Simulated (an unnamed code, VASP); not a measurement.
# Cross-check of GaN ((4,0) GaN nanotube) between VASP and the unnamed code

Aim: how closely do two programs agree when they are given the same cell, functional and k mesh? Of the first pair: The structure shown is the start of the unnamed-code relaxation below; VASP solves that cell, so the two are compared at the walk's first step.

Main program and level: unnamed code; plane waves, with VASP 6.6.1 beside it; PBE.

### 1. Set-up

The cell holds 16 atoms: 8 Ga and 8 N. Its edges and angles: a = 10.880 Å, b = 10.880 Å, c = 5.550 Å, α = 90.0°, β = 90.0°, γ = 90.0°. Vacuum lies along a and b. The structure's axis is c.

Structure file:

```
Ga N
1.0
    10.88000    0.00000    0.00000
     0.00000   10.88000    0.00000
     0.00000    0.00000    5.55000
Ga N
8 8
Direct
  0.31250 0.49999 0.00000
  0.49999 0.68748 0.00000
  0.49999 0.31250 0.00000
  0.68748 0.49999 0.00000
  0.36742 0.63257 0.50000
  0.36742 0.36742 0.50000
  0.63257 0.63257 0.50000
  0.63257 0.36742 0.50000
  0.31250 0.49999 0.33333
  0.49999 0.68748 0.33333
  0.49999 0.31250 0.33333
  0.68748 0.49999 0.33333
  0.36742 0.63257 0.83333
  0.36742 0.36742 0.83333
  0.63257 0.63257 0.83333
  0.63257 0.36742 0.83333
```

### 2. The unnamed code: relaxation, PBE

The unnamed code runs on its default PAW (the set named soft_2) files.

The two programs are compared at the cell with which this relaxation starts, whose forces are those of its first step.

File input.yaml:

```yaml
crystal:
  lattice:
    - [10.88, 0.0, 0.0]
    - [0.0, 10.88, 0.0]
    - [0.0, 0.0, 5.55]
  atoms:
    - { symbol: Ga, position: [0.3125, 0.499992363, 0.0] }
    - { symbol: Ga, position: [0.499992363, 0.687484727, 0.0] }
    - { symbol: Ga, position: [0.499992363, 0.3125, 0.0] }
    - { symbol: Ga, position: [0.687484727, 0.499992363, 0.0] }
    - { symbol: "N", position: [0.3125, 0.499992363, 0.333333333] }
    - { symbol: "N", position: [0.499992363, 0.687484727, 0.333333333] }
    - { symbol: "N", position: [0.499992363, 0.3125, 0.333333333] }
    - { symbol: "N", position: [0.687484727, 0.499992363, 0.333333333] }
    - { symbol: Ga, position: [0.367415242, 0.632569485, 0.5] }
    - { symbol: Ga, position: [0.367415242, 0.367415242, 0.5] }
    - { symbol: Ga, position: [0.632569485, 0.632569485, 0.5] }
    - { symbol: Ga, position: [0.632569485, 0.367415242, 0.5] }
    - { symbol: "N", position: [0.367415242, 0.632569485, 0.833333333] }
    - { symbol: "N", position: [0.367415242, 0.367415242, 0.833333333] }
    - { symbol: "N", position: [0.632569485, 0.632569485, 0.833333333] }
    - { symbol: "N", position: [0.632569485, 0.367415242, 0.833333333] }
kpoints:
  mp_grid: { grid: [1, 1, 15] }
scf:
  occupations: { method: fermi_dirac, width: 0.05 }
hamiltonian:
  xc: pbe
relax:
  cell: { fix: [a, b, alpha, beta, gamma] }
  max_steps: 45
  f_tol: 0.03
```

Started as:

```
> dft run input.yaml --threads 4 --pin off --max-ram 16384MiB --backend cpu --events-out ev --progress --plain --runs-dir out
```

Numbers of over 12 decimals in the logs are rounded to 6 here.

Output:

```text
Engine: dft, x86_64-unknown-linux-gnu
Pseudopotentials: kind: paw
Pseudopotential: Ga, paw, valence charge 13, recommended cutoff 420 eV (normal), Ga.paw
Pseudopotential: N, paw, valence charge 5, recommended cutoff 420 eV (normal), N.paw
Functional definition: PBE
  parameter kappa = 0.804
  parameter beta = 0.066725
  exchange = pbe_x(kappa = kappa, mu = beta*pi^2/3)
  correlation = pbe_c(beta = beta)
Crystal: 16 atoms, lattice volume = 656.978 Å³
Basis set: ecut = 420 eV, 12859 PW (Γ), exchange–correlation on 150×150×80 points (8 copies of the dense FFT grid, shifted against one another)
Bands: 88, of which v1, the nominal top of the filled ones, is band 72 counted from 1 (71 counted from 0)
Symmetry: 8 space group operations
Space group: P4mm (ITA 99), of the structure as read, at distance tolerance 8.7e-5 Å
k-points: 8 of 15 (time reversal used)
Non-local potential: Ga, projectors of the file, l = 0: 2, l = 1: 2, l = 2: 3, l = 3: 1
Non-local potential: N, projectors of the file, l = 0: 2, l = 1: 2, l = 2: 1
PAW form: soft (Blöchl's): semilocal exchange-correlation on the pseudo side does not see the compensation charge
PAW one-centre angular grid: Ga, 590 points (default); XC on 64 Gauss nodes
PAW one-centre angular grid: N, 110 points (default); XC on 64 Gauss nodes
Initial density: superposition of atomic densities (neutral atoms: chi_scale 0, normalization atom), corrected by the library's trained network
Initial wavefunctions: pseudopotential atomic-orbital guess
Functional: x = pbe(κ = 0.804, μ = 0.219515), c = pbe(β = 0.066725)
SCF iter   1: F=—  HF=-33331.263941 eV  |F-HF|=—  |Δ(HF+E_count)|=         —  Δρ=2.65e-3  dr2=4.54e-2  ethr=1.77e-3  ⟨swp⟩=6.5  Hψ=2938  notcnv=0  defer=25
preconditioner: auto → Resta (q_TF=auto, 2.118 Å⁻¹)  ε∞=2.4  [insulator: Δε(μ)=1.277 eV  Ē_g=14.512 eV  σ=0.050 eV  W_gap=1.00  n_scr=102 (ndim 8)  ℏωp=17.4 eV  f_vac=0.629  D(μ)=0.00/eV (n_scr^D=0)  ε∞_Penn≈2.4  vacuum switching on, ρ_ref=1.5e-2 e/Å³]
SCF iter   2: F=—  HF=-33331.266583 eV  |F-HF|=—  |Δ(HF+E_count)|=   2.64e-3  Δρ=1.37e-3  dr2=8.13e-3  ethr=3.15e-5  ⟨swp⟩=2.0  Hψ=1068  notcnv=0  defer=62
SCF iter   3: F=—  HF=-33331.269128 eV  |F-HF|=—  |Δ(HF+E_count)|=   2.55e-3  Δρ=5.62e-4  dr2=2.54e-3  ethr=5.65e-6  ⟨swp⟩=2.0  Hψ=1267  notcnv=0  defer=62
SCF iter   4: F=—  HF=-33331.269313 eV  |F-HF|=—  |Δ(HF+E_count)|=   1.84e-4  Δρ=1.56e-4  dr2=1.78e-4  ethr=1.76e-6  ⟨swp⟩=2.0  Hψ=919  notcnv=0  defer=62
SCF iter   5: F=—  HF=-33331.269343 eV  |F-HF|=—  |Δ(HF+E_count)|=   3.07e-5  Δρ=8.52e-5  dr2=4.82e-5  ethr=1.23e-7  ⟨swp⟩=2.0  Hψ=1218  notcnv=0  defer=62
SCF iter   6: F=—  HF=-33331.269055 eV  |F-HF|=—  |Δ(HF+E_count)|=   2.88e-4  Δρ=2.90e-5  dr2=5.28e-6  ethr=3.35e-8  ⟨swp⟩=2.0  Hψ=856  notcnv=0  defer=62
SCF iter   7: F=—  HF=-33331.269057 eV  |F-HF|=—  |Δ(HF+E_count)|=   2.24e-6  Δρ=9.31e-6  dr2=3.96e-7  ethr=3.66e-9  ⟨swp⟩=2.0  Hψ=1218  notcnv=0  defer=62
SCF iter   8: F=-33331.269058 eV  HF=-33331.269058 eV  |F-HF|=4.23e-8  |Δ(HF+E_count)|=   1.38e-7  Δρ=2.84e-6  dr2=4.33e-8  ethr=6.94e-11  ⟨swp⟩=4.4  Hψ=2468  notcnv=0
SCF 1 converged in 8 iterations: F = -33331.269058 eV  dr2 = 4.33e-8
  greatest PAW one-centre occupation: 0.996 electrons in one spin orbital (limit 2), on the Ga atom at site 11 (counted from 0), in its partial waves of l = 2
relax step   1: F+E_penalty+E_count = -33331.26905759 eV  Δ(F+E_penalty+E_count) = +0.000e0 eV  max|allowed force component| = 2.148e0 eV/Å  Δτ_max = 0.0000 Å  P = +3.807 GPa  Ω = 656.978 Å³  fix = [a, b, alpha, beta, gamma]  reactions: a +5.162, b +5.162 GPa  (8 SCF iters, dr2 threshold 1.00e-7 eV, accepted)
[...]
relax step   7: F+E_penalty+E_count = -33333.52850266 eV  Δ(F+E_penalty+E_count) = +1.249e-2 eV  max|allowed force component| = 3.786e-3 eV/Å  Δτ_max = 0.0000 Å  P = -0.002 GPa  Ω = 637.497 Å³  fix = [a, b, alpha, beta, gamma]  reactions: a +0.026, b +0.026 GPa  stress off target by 5.86e-2 GPa on what of the cell is left free  SCF on the basis re-selected at this cell (its energy is not comparable with the rows above)  (7 SCF iters)
[...]
relax step   8: F+E_penalty+E_count = -33333.52899204 eV  Δ(F+E_penalty+E_count) = -4.894e-4 eV  max|allowed force component| = 9.089e-4 eV/Å  Δτ_max = 0.0011 Å  P = +0.023 GPa  Ω = 636.985 Å³  energy of the carried Pulay correction = +4.264e-4 eV  fix = [a, b, alpha, beta, gamma]  reactions: a +0.025, b +0.025 GPa  (6 SCF iters, dr2 threshold 8.58e-9 eV, accepted)
[...]
relax step   9: F+E_penalty+E_count = -33333.52881156 eV  Δ(F+E_penalty+E_count) = +1.805e-4 eV  max|allowed force component| = 8.707e-4 eV/Å  Δτ_max = 0.0000 Å  P = +0.022 GPa  Ω = 636.985 Å³  fix = [a, b, alpha, beta, gamma]  reactions: a +0.025, b +0.025 GPa  stress off target by 1.69e-2 GPa on what of the cell is left free  SCF on the basis re-selected at this cell (its energy is not comparable with the rows above)  (5 SCF iters)
basis re-selected at this cell: Δ(F+E_penalty+E_count) = +1.805e-4 eV, ΔP = -0.001 GPa vs the last step (what re-selecting the basis moved, of the pressure what is left beyond the Pulay correction that the steps carried, after the strain that the cell walked since its last selection, with what the two solves' SCF thresholds leave and, on support functions, any second-order correction that the steps lacked; it is no m [...]
SCF converged after 5 iterations
Free energy (F): -33333.528812 eV
Harris-Foulkes:  -33333.528812 eV  (|F-HF|=1.46e-11)
Internal energy: -33333.528811 eV  (E = F + TS)
E sigma→0 (E₀):  -33333.528812 eV
Entropy (-TS):   -0.000000 eV (-0.000 meV/atom)
Fermi energy:    -0.436577 eV
--- Per-component energies (eV) ---
  E_band       = -1598.361053
  E_kinetic    = 1949.642294
  E_local      = -50834.147034  (includes V_loc(G=0)·N_el)
  E_nonlocal   = 3784.027616
  E_hartree    = 24015.997322
  E_xc         = -1021.426979
  E_vxc        = -1059.148350  (∫ρ·V_xc dr)
  E_paw        = -16945.417726  (= ΣΔE_a)
  E_vpaw       = -3470.730090  (= ΣTr[D̂ρ^β])
  E_aug_tail   = -0.000238  (compensation charges beyond the density's cutoff)
  E_ewald      = 5717.795934
  E_smearing   = -0.000000  (= −TS)
  E_closure    = -0.000000  (closes the sum)
  Σ components = -33333.528812   (vs F -33333.528812, Δ=0.00e0)
--- Forces (eV/Å), atoms counted from 1 ---
  atom   1  Ga    -0.00083899    -0.00000000     0.00087031
  atom   2  Ga     0.00000000     0.00083899     0.00087031
  atom   3  Ga     0.00000000    -0.00083899     0.00087031
  atom   4  Ga     0.00083899    -0.00000000     0.00087031
  atom   5  N     -0.00044828     0.00000000    -0.00010546
  atom   6  N     -0.00000000     0.00044828    -0.00010546
  atom   7  N     -0.00000000    -0.00044828    -0.00010546
  atom   8  N      0.00044828     0.00000000    -0.00010546
  atom   9  Ga    -0.00032810     0.00032810    -0.00072304
  atom  10  Ga    -0.00032810    -0.00032810    -0.00072304
  atom  11  Ga     0.00032810     0.00032810    -0.00072304
  atom  12  Ga     0.00032810    -0.00032810    -0.00072304
  atom  13  N     -0.00065484     0.00065484    -0.00004346
  atom  14  N     -0.00065484    -0.00065484    -0.00004346
  atom  15  N      0.00065484     0.00065484    -0.00004346
  atom  16  N      0.00065484    -0.00065484    -0.00004346
  max |Σ_I F_I| component: 6.61e-6 eV/Å
--- Stress (GPa, compression-positive) ---
        0.024811       0.000000       0.000000
        0.000000       0.024811       0.000000
        0.000000       0.000000       0.016850
  P = ⅓ Tr σ = 0.0222 GPa (0.222 kbar)
--- Relaxed structure (7 steps of the walk, 7 accepted, 2 SCFs on fresh bases) ---
  F+E_penalty+E_count = -33333.52881156 eV   max|allowed force component| = 8.707e-4 eV/Å   (the final SCF, on the basis selected at the relaxed cell)
  cell:  # Å, volume = 636.9846 Å³
    - [10.88, 0.0, 0]
    - [0.0, 10.88, 0.0]
    - [0, 0.0, 5.381101]
  atoms:
    - { symbol: Ga, position: [0.308130, 0.499992, -0.00525808] }
    - { symbol: Ga, position: [0.499992, 0.691854, -0.00525808] }
    - { symbol: Ga, position: [0.499992, 0.308130, -0.00525808] }
    - { symbol: Ga, position: [0.691854, 0.499992, -0.00525808] }
    - { symbol: N, position: [0.286041, 0.499992, 0.338566] }
    - { symbol: N, position: [0.499992, 0.713944, 0.338566] }
    - { symbol: N, position: [0.499992, 0.286041, 0.338566] }
    - { symbol: N, position: [0.713944, 0.499992, 0.338566] }
    - { symbol: Ga, position: [0.364286, 0.635699, 0.494777] }
    - { symbol: Ga, position: [0.364286, 0.364286, 0.494777] }
    - { symbol: Ga, position: [0.635699, 0.635699, 0.494777] }
    - { symbol: Ga, position: [0.635699, 0.364286, 0.494777] }
    - { symbol: N, position: [0.348686, 0.651299, 0.838582] }
    - { symbol: N, position: [0.348686, 0.348686, 0.838582] }
    - { symbol: N, position: [0.651299, 0.651299, 0.838582] }
    - { symbol: N, position: [0.651299, 0.348686, 0.838582] }
```

The job ended after 61 s (4 threads of Intel Xeon Platinum 8375C at 2.90GHz (Ice Lake), shared host; peak memory 1.5 GiB).

(Continued in part 2 of 2.)

[Lines on the potential files, build, host, timing and source positions are cut from VASP's logs without a mark.]

[Logs are printed without paths, hosts, clocks, repeated set-up lines and the standing remarks that a program may print on its own settings, such as how far it seeks lower states.]

[Hosts, paths, dates, database ids (printed as entryN), source tags and the programs' standing remarks are cut or masked in the printed files.]

[VASP runs that did not converge can be left out without a line of their own.]
